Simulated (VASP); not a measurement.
VASP ran on this input.

INCAR:
```
SYSTEM = Fe
PREC = Accurate
ENCUT = 400
EDIFF = 1E-6
NELM = 100
ALGO = Normal
LREAL = .FALSE.
LASPH = .TRUE.
ISMEAR = 1
SIGMA = 0.1
GGA = PE
LMAXMIX = 4
ISPIN = 2
MAGMOM = 2.5
LORBIT = 10
LWAVE = .FALSE.
LCHARG = .FALSE.
ISIF = 2
```

File KPOINTS:
```
Automatic mesh
0
Gamma
13 13 13
0 0 0
```

File POSCAR:
```
Fe
1
    1.4350000000    -1.4350000000     1.4350000000
   -1.4350000000     1.4350000000     1.4350000000
    1.4350000000     1.4350000000    -1.4350000000
Fe
1
Direct
  0.0000000000   0.0000000000   0.0000000000
```

POTCAR, in this order: Fe (PBE.64 set). Program: vasp_std.

Output of the run:

File standard output:
```
 -----------------------------------------------------------------------------
|                                                                             |
|     EEEEEEE  RRRRRR   RRRRRR   OOOOOOO  RRRRRR      ###     ###     ###     |
|     E        R     R  R     R  O     O  R     R     ###     ###     ###     |
|     E        R     R  R     R  O     O  R     R     ###     ###     ###     |
|     EEEEE    RRRRRR   RRRRRR   O     O  RRRRRR       #       #       #      |
|     E        R   R    R   R    O     O  R   R                               |
|     E        R    R   R    R   O     O  R    R      ###     ###     ###     |
|     EEEEEEE  R     R  R     R  OOOOOOO  R     R     ###     ###     ###     |
|                                                                             |
|     ERROR: the triple product of the basis vectors is negative exchange     |
|     two basis vectors                                                       |
|                                                                             |
|       ---->  I REFUSE TO CONTINUE WITH THIS SICK JOB ... BYE!!! <----       |
|                                                                             |
 -----------------------------------------------------------------------------
```

### Question
From input and log, find the fault in this run and mend it.

### Answer
The cause: the lattice vectors form a left-handed set. VASP stops with an error: ERROR: the triple product of the basis vectors is negative exchange two basis vectors ----> I REFUSE TO CONTINUE WITH THIS SICK JOB ... BYE!!! <---- To mend it, correct POSCAR.
POSCAR:
```
Fe
1
   -1.4350000000     1.4350000000     1.4350000000
    1.4350000000    -1.4350000000     1.4350000000
    1.4350000000     1.4350000000    -1.4350000000
Fe
1
Direct
  0.0000000000   0.0000000000   0.0000000000
```
The mended run (PBE GGA, plane waves, VASP's PBE PAW potentials (set 64)) converges, and its OSZICAR ends with
```
   1 F= -.82262588E+01 E0= -.82261999E+01  d E =-.176767E-03  mag=     2.2181
```

The compound is Fe in the bcc structure. The cell was not relaxed at this level.
